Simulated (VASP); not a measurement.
Here is the system:

```
SrS
1.0
    0.00000     2.98864     2.98864
    2.98864     0.00000     2.98864
    2.98864     2.98864     0.00000
Sr S
1 1
Direct
  0.00000   0.00000   0.00000
  0.50000   0.50000   0.50000
```

These are PBEsol GGA, VASP's PBE PAW potentials (set 64) (plane waves; VASP 6.6.1) values and carry that method's errors. Settings: 400 eV cut-off, 9×9×9 Γ-centred mesh, tetrahedra with Blöchl corrections, potentials Sr_sv S.

What does the run give for the energy per atom (σ→0)?

| Property | Result |
|---|---|
| energy per atom (σ→0) | -5.293 eV/atom |

The structure was generated: SrS was put into the rock salt type (Fm-3m), which need not be its known phase. It was relaxed first, which changed the volume by -22 %.
